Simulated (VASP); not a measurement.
**CSeO: structure and properties in VASP**

Aim: relax CSeO, then compute properties on the relaxed cell. The steps: rough relaxation of the start cell, relaxing cell and atoms (LDA), second relaxation, single point with fields (LDA), band structure (LDA), total and projected DOS (LDA), dielectric tensor and Born charges (LDA), independent-particle dielectric function (LDA) and bands along the symmetry lines (r2SCAN). The cell is invented: it takes the structure of a Materials Project entry for CSO (space group 8 there), with some of its atoms replaced by other elements, volume scaled by an estimate. It may not be a known or stable phase. The atoms of the start are displaced at random from the sites of a Cm cell.

Main program and level: VASP 6.6.1; LDA; plane waves and PAW (Se, O, C), in the first sound run; inputs show where later runs differ.

## (1) The structure

Before any relaxation, the start is as follows. The structure is triclinic, space group P1 (No. 1). Conventional cell: a = 4.314 Å, b = 4.536 Å, c = 4.536 Å, α = 108.73°, β = 97.34°, γ = 97.34°. Se has 1 C at 1.61 Å nearest. Nearest to O lie 1 C at 1.17 Å. Nearest to C lie 1 O at 1.17 Å and 1 Se at 1.61 Å. It derives from CSO. it takes the structure of a Materials Project entry for CSO (space group 8 there), with some of its atoms replaced by other elements, volume scaled by an estimate. Farther neighbours and most contacts between anions are not listed.

Structure file:

```
Se O C
1.0
     2.64300   -3.68685    0.00000
     2.64300    3.68685    0.00000
    -0.94613    0.00000    4.20897
Se O C
1 1 1
Cartesian
  0.6907 -0.0115 4.1829
  3.7159 -0.0018 1.8214
  2.8346 0.0054 1.0443
```

## (2) Rough relaxation of the start cell

The start is only an estimate, so a cheap relaxation brings it near a minimum before any careful run. LDA, the lowest rung, knows the local density alone.

The input, INCAR:

```
SYSTEM = CSeO
PREC = Normal
ENCUT = 520
EDIFF = 1E-05
NELM = 60
ISMEAR = -1
SIGMA = 0.05
LREAL = .FALSE.
ALGO = Fast
GGA = CA
NBANDS = 14
LORBIT = 11
LWAVE = .FALSE.
LCHARG = .FALSE.
IBRION = 2
NSW = 40
ISIF = 3
EDIFFG = -0.04
```

The input, POSCAR:

```
CSeO
1.0
    2.6430030000     -3.6868500000      0.0000000000
    2.6430030000      3.6868500000      0.0000000000
   -0.9461280000      0.0000000000      4.2089650000
Se O C
1 1 1
Direct
    0.3101060000      0.3069990000      0.9937990000
    0.7806660000      0.7801910000      0.4327330000
    0.5799280000      0.5813910000      0.2481160000
```

The input, KPOINTS:

```
Automatic mesh
0
Gamma
4 4 4
0 0 0
```

PAW data sets: Se, O and C (LDA family, release 64).

Run with:

```sh
$ mpirun -np 1 vasp_std
```

The log of the run:

```text
[banner, memory and clock lines left out]
running    1 mpi-ranks, on    1 nodes
[...]
LDA part: xc-table for (Slater(with rela. corr.)+CA(PZ))
 , standard interpolation
 POSCAR, INCAR and KPOINTS ok, starting setup
[...]
entering main loop
       N       E                     dE             d eps       ncg     rms          rms(c)
DAV:   1     0.878668371974E+02    0.87867E+02   -0.68801E+03  1008   0.939E+02
DAV:   2    -0.134329339865E+02   -0.10130E+03   -0.94761E+02  1424   0.200E+02
DAV:   3    -0.214854775713E+02   -0.80525E+01   -0.79901E+01  1158   0.630E+01
DAV:   4    -0.215770677968E+02   -0.91590E-01   -0.91546E-01  1224   0.812E+00
[...]
RMM:  11    -0.200560125277E+02    0.14754E-03   -0.71573E-04  1008   0.227E-01    0.492E-02
RMM:  12    -0.200560320507E+02   -0.19523E-04   -0.18985E-04  1008   0.106E-01    0.187E-02
RMM:  13    -0.200560334256E+02   -0.13750E-05   -0.51437E-05   935   0.549E-02
   1 F= -.20056033E+02 E0= -.20056033E+02  d E =-.200560E+02
[... from here on, the cycles between the ionic steps are left out ...]
   2 F= -.17467838E+02 E0= -.17467835E+02  d E =0.258820E+01
   4 F= -.20176948E+02 E0= -.20176948E+02  d E =-.120914E+00
   7 F= -.19378466E+02 E0= -.19378466E+02  d E =0.850222E+00
  10 F= -.20245594E+02 E0= -.20245594E+02  d E =-.169059E-01
  13 F= -.20255717E+02 E0= -.20255717E+02  d E =-.881562E-03
  16 F= -.20272519E+02 E0= -.20272519E+02  d E =-.176837E-01
  19 F= -.20301229E+02 E0= -.20301229E+02  d E =-.463543E-02
  22 F= -.20314310E+02 E0= -.20314310E+02  d E =-.177157E-01
  25 F= -.20342343E+02 E0= -.20342343E+02  d E =-.124121E-01
  28 F= -.20346442E+02 E0= -.20346442E+02  d E =-.137430E-02
  31 F= -.20352311E+02 E0= -.20352311E+02  d E =-.486061E-02
  34 F= -.20355649E+02 E0= -.20355649E+02  d E =-.178671E-02
  37 F= -.20357008E+02 E0= -.20357008E+02  d E =-.669134E-03
  39 F= -.20359383E+02 E0= -.20359383E+02  d E =-.237595E-02
  40 F= -.20362035E+02 E0= -.20362035E+02  d E =-.502787E-02
[...]
opt :   2.6485  next Energy=   -20.363654 (dE=-0.665E-02)
```

The job ended after 3.4 min (1 MPI rank of Intel Xeon Platinum 8488C (Sapphire Rapids), shared host; peak memory 0.17 GiB).

Lines that name or quote the potential files are left out of all logs, and their timing lines are given in words.

OUTCAR, selected parts (step 2):

```text
 k-point     1 :       0.0000    0.0000    0.0000
  band No.  band energies     occupation
    ...
      4      -5.7219      2.00000
      5      -5.6839      2.00000
      6      -4.9540      2.00000
      7      -0.9521      2.00000
      8      -0.8938      2.00000
      9       2.9068      0.00000
     10       2.9793      0.00000
     11       3.8802      0.00000
     12       7.1105      0.00000
     13      10.3930      0.00000
    ...

  Total        0.2653359     -0.3269268      0.1101753      0.0022877     -0.0014050      0.2289112
  in kB        6.7845172     -8.3593694      2.8171307      0.0584963     -0.0359255      5.8531543
  external PRESSURE =       0.4140928 kB  Pullay stress =       0.0000000 kB

 POSITION                                       TOTAL-FORCE (eV/Angst)
 -----------------------------------------------------------------------------------
      0.63838     -0.01489      3.75869        -0.139364      0.067192     -0.130839
      3.63186     -0.00713      1.79164         0.100101      0.075358      0.130132
      2.74696      0.01123      1.03076         0.039264     -0.142549      0.000707
 -----------------------------------------------------------------------------------
    total drift:                                0.001373     -0.001215      0.001688

  FREE ENERGIE OF THE ION-ELECTRON SYSTEM (eV)
  ---------------------------------------------------
  free  energy   TOTEN  =       -20.3620353722 eV

  energy  without entropy=      -20.3620353722  energy(sigma->0) =      -20.36203537

[... 19 further parts left out ...]
[key lines of the parts left out:]
E-fermi :   0.4603
```

The relaxation used up its NSW steps before forces and stress met EDIFFG.

The next step goes on from the cell that it reached.

## (3) Relaxing cell and atoms (LDA)

Properties are meant for the cell that this level of theory prefers, so cell and atoms are relaxed first (ISIF = 3) until forces and stress are small; EDIFFG sets the threshold.

The input, INCAR:

```
SYSTEM = CSeO
PREC = Accurate
ENCUT = 520
EDIFF = 1E-06
NELM = 100
ISMEAR = -1
SIGMA = 0.05
LREAL = .FALSE.
ALGO = Normal
GGA = CA
NBANDS = 14
LORBIT = 11
LWAVE = .FALSE.
LCHARG = .FALSE.
IBRION = 2
NSW = 60
ISIF = 3
EDIFFG = -0.01
```

The input, POSCAR:

```
CSeO
1.0
    2.5215401045     -3.2192290857      0.0422973638
    2.5199137964      3.2180528474      0.0398839986
   -0.8361298532     -0.0012008223      3.8478999926
Se O C
1 1 1
Direct
    0.2896921146      0.2855319423      0.9706720297
    0.7956847419      0.7939271926      0.4486395006
    0.5853231435      0.5891218651      0.2553364696
```

The input, KPOINTS:

```
Automatic mesh
0
Gamma
7 7 7
0 0 0
```

Run with:

```sh
$ mpirun -np 1 vasp_std
```

The log of the run:

```text
[... set-up lines as in an earlier step ...]
 entering main loop
       N       E                     dE             d eps       ncg     rms          rms(c)
DAV:   1     0.734579372149E+02    0.73458E+02   -0.71929E+03  4816   0.969E+02
DAV:   2    -0.158214456812E+02   -0.89279E+02   -0.83605E+02  6380   0.201E+02
DAV:   3    -0.214891183483E+02   -0.56677E+01   -0.56314E+01  5800   0.552E+01
DAV:   4    -0.215409765959E+02   -0.51858E-01   -0.51844E-01  5884   0.632E+00
DAV:   5    -0.215416732705E+02   -0.69667E-03   -0.69666E-03  5854   0.697E-01    0.101E+01
DAV:   6    -0.205458860633E+02    0.99579E+00   -0.27805E+00  5044   0.179E+01    0.511E+00
DAV:   7    -0.203865222134E+02    0.15936E+00   -0.32673E-01  5356   0.633E+00    0.327E+00
DAV:   8    -0.203518926018E+02    0.34630E-01   -0.14034E-01  5662   0.266E+00    0.616E-01
DAV:   9    -0.203482437765E+02    0.36488E-02   -0.46169E-03  5824   0.757E-01    0.221E-01
DAV:  10    -0.203479704043E+02    0.27337E-03   -0.27522E-03  5398   0.348E-01    0.716E-02
DAV:  11    -0.203479289658E+02    0.41438E-04   -0.15690E-04  5866   0.129E-01    0.207E-02
DAV:  12    -0.203479324799E+02   -0.35140E-05   -0.29613E-05  5296   0.419E-02    0.861E-03
DAV:  13    -0.203479334356E+02   -0.95578E-06   -0.34538E-06  5938   0.130E-02
   1 F= -.20347933E+02 E0= -.20347933E+02  d E =-.203479E+02
 curvature:   0.00 expect dE= 0.000E+00 dE for cont linesearch  0.000E+00
 trial: gam= 0.00000 g(F)=  0.541E-02 g(S)=  0.584E-02 ort = 0.000E+00 (trialstep = 0.100E+01)
 search vector abs. value=  0.112E-01
 bond charge predicted
       N       E                     dE             d eps       ncg     rms          rms(c)
DAV:   1    -0.203425016496E+02    0.54308E-02   -0.11704E+00  4822   0.925E+00    0.902E-01
DAV:   2    -0.203328413992E+02    0.96603E-02   -0.34008E-02  6256   0.169E+00    0.363E-01
DAV:   3    -0.203304706407E+02    0.23708E-02   -0.40658E-03  5404   0.489E-01    0.193E-01
DAV:   4    -0.203297573545E+02    0.71329E-03   -0.12545E-03  6310   0.273E-01    0.624E-02
DAV:   5    -0.203297175792E+02    0.39775E-04   -0.61663E-05  5578   0.738E-02    0.242E-02
DAV:   6    -0.203297135227E+02    0.40565E-05   -0.20346E-05  5878   0.324E-02    0.634E-03
DAV:   7    -0.203297134697E+02    0.53013E-07   -0.11412E-06  3518   0.102E-02
   2 F= -.20329713E+02 E0= -.20329713E+02  d E =0.182200E-01
[... from here on, the cycles between the ionic steps are left out ...]
   3 F= -.20348968E+02 E0= -.20348968E+02  d E =-.103502E-02
   4 F= -.20347181E+02 E0= -.20347181E+02  d E =0.178732E-02
   5 F= -.20349954E+02 E0= -.20349954E+02  d E =-.985340E-03
   6 F= -.20352177E+02 E0= -.20352177E+02  d E =-.222336E-02
   7 F= -.20354771E+02 E0= -.20354771E+02  d E =-.481742E-02
   8 F= -.20355601E+02 E0= -.20355601E+02  d E =-.830078E-03
   9 F= -.20356146E+02 E0= -.20356146E+02  d E =-.137510E-02
  10 F= -.20356298E+02 E0= -.20356298E+02  d E =-.151788E-03
  11 F= -.20356728E+02 E0= -.20356728E+02  d E =-.581304E-03
  12 F= -.20357471E+02 E0= -.20357471E+02  d E =-.132516E-02
  13 F= -.20358486E+02 E0= -.20358486E+02  d E =-.233951E-02
  14 F= -.20358526E+02 E0= -.20358526E+02  d E =-.237982E-02
  15 F= -.20358848E+02 E0= -.20358848E+02  d E =-.270172E-02
  16 F= -.20359368E+02 E0= -.20359368E+02  d E =-.520242E-03
  17 F= -.20360065E+02 E0= -.20360065E+02  d E =-.121725E-02
  18 F= -.20360225E+02 E0= -.20360225E+02  d E =-.159261E-03
  19 F= -.20360645E+02 E0= -.20360645E+02  d E =-.580007E-03
  20 F= -.20361231E+02 E0= -.20361231E+02  d E =-.116587E-02
  21 F= -.20361389E+02 E0= -.20361389E+02  d E =-.132325E-02
  22 F= -.20361488E+02 E0= -.20361488E+02  d E =-.142251E-02
  23 F= -.20361579E+02 E0= -.20361579E+02  d E =-.908411E-04
  24 F= -.20361625E+02 E0= -.20361625E+02  d E =-.137000E-03
  25 F= -.20361752E+02 E0= -.20361752E+02  d E =-.127191E-03
  26 F= -.20361773E+02 E0= -.20361773E+02  d E =-.147850E-03
  27 F= -.20361812E+02 E0= -.20361812E+02  d E =-.391053E-04
  28 F= -.20361922E+02 E0= -.20361922E+02  d E =-.149400E-03
  29 F= -.20362111E+02 E0= -.20362111E+02  d E =-.338422E-03
  30 F= -.20362371E+02 E0= -.20362371E+02  d E =-.597868E-03
  31 F= -.20362391E+02 E0= -.20362391E+02  d E =-.618585E-03
  32 F= -.20362459E+02 E0= -.20362459E+02  d E =-.686272E-03
  33 F= -.20362514E+02 E0= -.20362514E+02  d E =-.547107E-04
  34 F= -.20362552E+02 E0= -.20362552E+02  d E =-.930252E-04
  35 F= -.20362597E+02 E0= -.20362597E+02  d E =-.445883E-04
  36 F= -.20362702E+02 E0= -.20362702E+02  d E =-.149730E-03
  37 F= -.20362784E+02 E0= -.20362784E+02  d E =-.231927E-03
  38 F= -.20362819E+02 E0= -.20362819E+02  d E =-.350577E-04
  39 F= -.20362826E+02 E0= -.20362826E+02  d E =-.421574E-04
  40 F= -.20362869E+02 E0= -.20362869E+02  d E =-.433958E-04
  41 F= -.20362900E+02 E0= -.20362900E+02  d E =-.736728E-04
  42 F= -.20362921E+02 E0= -.20362921E+02  d E =-.217768E-04
  43 F= -.20362922E+02 E0= -.20362922E+02  d E =-.224950E-04
  44 F= -.20362950E+02 E0= -.20362950E+02  d E =-.275951E-04
  45 F= -.20362953E+02 E0= -.20362953E+02  d E =-.310436E-04
  46 F= -.20362976E+02 E0= -.20362976E+02  d E =-.226109E-04
  47 F= -.20362984E+02 E0= -.20362984E+02  d E =-.310033E-04
  48 F= -.20363004E+02 E0= -.20363004E+02  d E =-.202535E-04
  49 F= -.20363012E+02 E0= -.20363012E+02  d E =-.275664E-04
  50 F= -.20363037E+02 E0= -.20363037E+02  d E =-.252395E-04
  51 F= -.20363056E+02 E0= -.20363056E+02  d E =-.438500E-04
  52 F= -.20363072E+02 E0= -.20363072E+02  d E =-.165697E-04
  53 F= -.20363086E+02 E0= -.20363086E+02  d E =-.302750E-04
  54 F= -.20363097E+02 E0= -.20363097E+02  d E =-.113550E-04
  55 F= -.20363113E+02 E0= -.20363113E+02  d E =-.272653E-04
  56 F= -.20363125E+02 E0= -.20363125E+02  d E =-.117442E-04
  57 F= -.20363127E+02 E0= -.20363127E+02  d E =-.140817E-04
  58 F= -.20363136E+02 E0= -.20363136E+02  d E =-.883947E-05
  59 F= -.20363140E+02 E0= -.20363140E+02  d E =-.128690E-04
 curvature:  -1.22 expect dE=-0.206E-04 dE for cont linesearch -0.482E-09
 trial: gam=-0.00044 g(F)=  0.155E-04 g(S)=  0.138E-05 ort = 0.634E-06 (trialstep = 0.139E+00)
 search vector abs. value=  0.169E-04
 bond charge predicted
       N       E                     dE             d eps       ncg     rms          rms(c)
DAV:   1    -0.203631422970E+02   -0.13468E-05   -0.28319E-05  4816   0.436E-02    0.259E-03
DAV:   2    -0.203631422810E+02    0.15939E-07   -0.46643E-07  2648   0.627E-03
  60 F= -.20363142E+02 E0= -.20363142E+02  d E =-.213265E-05
 ZBRENT: can't locate minimum, use default step
 trial-energy change:   -0.000002  1 .order   -0.000002   -0.000002   -0.000002
 step:   0.5541(harm=  0.8609)  dis= 0.00027  next Energy=   -20.363147 (dE=-0.726E-05)
 reached required accuracy - stopping structural energy minimisation
```

Wall time 29 min (1 MPI rank); peak memory 0.31 GiB.

OUTCAR, selected parts (step 3):

```text
  LATTYP: Found a triclinic cell.
 ALAT       =     3.9376958905
 B/A-ratio  =     1.5261077255
 C/A-ratio  =     1.4617411801
 COS(alpha) =     0.0239551428
 COS(beta)  =     0.5120842644
 COS(gamma) =     0.7373187214

The static configuration has the point symmetry C_1 .

 Found    172 irreducible k-points:

   k-points           NKPTS =    172   k-points in BZ     NKDIM =    172   number of bands    NBANDS=     14

   dimension x,y,z NGX =    30 NGY =   30 NGZ =   30
   dimension x,y,z NGXF=    60 NGYF=   60 NGZF=   60

   ENCUT  =  520.0 eV  38.22 Ry    6.18 a.u.   7.60  7.60  7.32*2*pi/ulx,y,z

   NELECT =      16.0000    total number of electrons

 E-fermi :   0.8727

 k-point     1 :       0.0000    0.0000    0.0000
  band No.  band energies     occupation
    ...
      4      -5.2896      2.00000
      5      -5.2879      2.00000
      6      -4.5385      2.00000
      7      -0.5203      2.00000
      8      -0.5155      2.00000
      9       3.2010      0.00000
     10       3.2213      0.00000
     11       4.3506      0.00000
     12       7.6697      0.00000
     13      10.9728      0.00000
    ...

 k-point     2 :       0.1429    0.0000    0.0000
  band No.  band energies     occupation
    ...
      4      -5.3906      2.00000
      5      -5.2915      2.00000
      6      -4.7144      2.00000
      7      -0.7785      2.00000
      8      -0.4688      2.00000
      9       3.2626      0.00000
     10       3.4363      0.00000
     11       4.8837      0.00000
     12       7.6551      0.00000
     13      10.5311      0.00000
    ...

  Total        0.0050587      0.0052025     -0.0011178     -0.0000214      0.0005984      0.0078798
  in kB        0.1371721      0.1410721     -0.0303103     -0.0005812      0.0162266      0.2136708
  external PRESSURE =       0.0826446 kB  Pullay stress =       0.0000000 kB

  energy-cutoff  :      520.00
  volume of cell :       59.09
      direct lattice vectors                 reciprocal lattice vectors
     2.576921079 -2.978426856  0.006534600     0.193926426 -0.167863181  0.045710256
     2.577041980  2.978757735  0.005845673     0.193904867  0.167865883  0.045712796
    -0.906763993 -0.000087330  3.846638723    -0.000624113  0.000030060  0.259820106

 POSITION                                       TOTAL-FORCE (eV/Angst)
 -----------------------------------------------------------------------------------
      0.63406     -0.00172      3.69021         0.003541     -0.003551      0.007573
      3.65723     -0.00148      1.78107        -0.001778     -0.004167     -0.006974
      2.79546     -0.00270      0.99116        -0.001764      0.007718     -0.000599
 -----------------------------------------------------------------------------------
    total drift:                               -0.000286     -0.000128      0.000067

  FREE ENERGIE OF THE ION-ELECTRON SYSTEM (eV)
  ---------------------------------------------------
  free  energy   TOTEN  =       -20.3631422810 eV

  energy  without entropy=      -20.3631422810  energy(sigma->0) =      -20.36314228

 reached required accuracy - stopping structural energy minimisation

 total charge
# of ion       s       p       d       tot
------------------------------------------
    1        1.491   2.344   0.084   3.919
    2        1.594   3.529   0.000   5.124
    3        0.912   1.652   0.000   2.564
--------------------------------------------------
tot          3.997   7.526   0.084  11.607

[... 1 part as in an earlier step ...]

[... 7 further parts left out ...]
```

The gap is read on the k-mesh alone, so it is an upper bound where the band edges lie off the mesh.

The steps of the relaxation (22 of 60):

| step | energy less that of the first step (eV) | largest force (eV/Å) | pressure (GPa) | volume (Å³) |
| --- | --- | --- | --- | --- |
| 1 | 0.0000 | 0.2183 | 0.16 | 62.66 |
| 4 | 0.0008 | 1.0026 | -0.39 | 62.32 |
| 7 | -0.0068 | 0.1284 | -0.17 | 61.28 |
| 9 | -0.0082 | 0.4494 | 0.09 | 60.52 |
| 12 | -0.0095 | 0.3599 | -0.05 | 60.10 |
| 15 | -0.0109 | 0.2349 | -0.39 | 59.08 |
| 18 | -0.0123 | 0.1159 | 0.18 | 58.41 |
| 21 | -0.0135 | 0.1125 | -0.02 | 58.14 |
| 23 | -0.0136 | 0.0677 | 0.33 | 58.17 |
| 26 | -0.0138 | 0.1576 | 0.07 | 58.32 |
| 29 | -0.0142 | 0.1056 | 0.06 | 58.51 |
| 32 | -0.0145 | 0.0739 | 0.07 | 58.97 |
| 35 | -0.0147 | 0.0799 | -0.09 | 59.18 |
| 38 | -0.0149 | 0.0397 | -0.08 | 59.59 |
| 40 | -0.0149 | 0.0334 | -0.09 | 59.66 |
| 43 | -0.0150 | 0.0273 | -0.11 | 59.73 |
| 46 | -0.0150 | 0.0161 | -0.08 | 59.67 |
| 49 | -0.0151 | 0.0318 | -0.02 | 59.55 |
| 52 | -0.0151 | 0.0361 | -0.06 | 59.37 |
| 54 | -0.0152 | 0.0328 | -0.02 | 59.26 |
| 57 | -0.0152 | 0.0275 | 0.04 | 59.13 |
| 60 | -0.0152 | 0.0091 | 0.01 | 59.09 |

| cell as run | before | after | change |
| --- | --- | --- | --- |
| a (Å) | 4.089 | 3.938 | -3.7 % |
| b (Å) | 4.087 | 3.939 | -3.6 % |
| c (Å) | 3.938 | 3.952 | +0.4 % |
| α (°) | 96.99 | 98.55 | +1.6 % |
| β (°) | 96.93 | 98.54 | +1.7 % |
| γ (°) | 103.86 | 98.27 | -5.4 % |
| volume (Å³/atom) | 20.89 | 19.70 | -5.7 % |

The atoms that moved most (Å, as changes of fractional coordinates times the final cell):

| atom | dx | dy | dz | length |
| --- | --- | --- | --- | --- |
| Se1 | 0.032 | 0.011 | -0.047 | 0.058 |
| O2 | -0.032 | 0.004 | 0.045 | 0.056 |
| C3 | 0.000 | -0.014 | 0.002 | 0.014 |

Final coordinates:

```xyz
3
Lattice="2.5769 -2.9784 0.0065 2.5770 2.9788 0.0058 -0.9068 -0.0001 3.8466" Properties=species:S:1:pos:R:3 pbc="T T T"
Se    0.6341   -0.0017    3.6902
O     3.6572   -0.0015    1.7811
C     2.7955   -0.0027    0.9912
```

This step gave:

* electrons: 16
* bands: 14
* irreducible k-points: 172
* symmetry operations: 1
* free energy (TOTEN): -20.36 eV
* Fermi energy: 0.8727 eV
* pressure: 0.008264 GPa
* metallic: no
* valence top at k: 0, 0, 0.4286
* conduction bottom at k: 0, 0, 0
* least direct gap at k: 0, 0, 0
* SCF cycles over all ionic steps: 332
* gap on the k-mesh: 3.448 eV
* least direct gap on the k-mesh: 3.716 eV

It ends with a largest force of 0.009 eV/Å and a pressure of 0.01 GPa.

[end of part 1 of 5]

[Lines on the potential files, build, host, timing and source positions are cut from VASP's logs without a mark.]

[Logs are printed without paths, hosts, clocks, repeated set-up lines and the standing remarks that a program may print on its own settings, such as how far it seeks lower states.]

[Hosts, paths, dates, database ids (printed as entryN), source tags and the programs' standing remarks are cut or masked in the printed files.]

[A measured line is paired with the nearest computed mode of its activity, which favours agreement.]

[In band tables of VASP the shares of atoms and orbitals are scaled to a sum of 1 inside the atoms' spheres.]
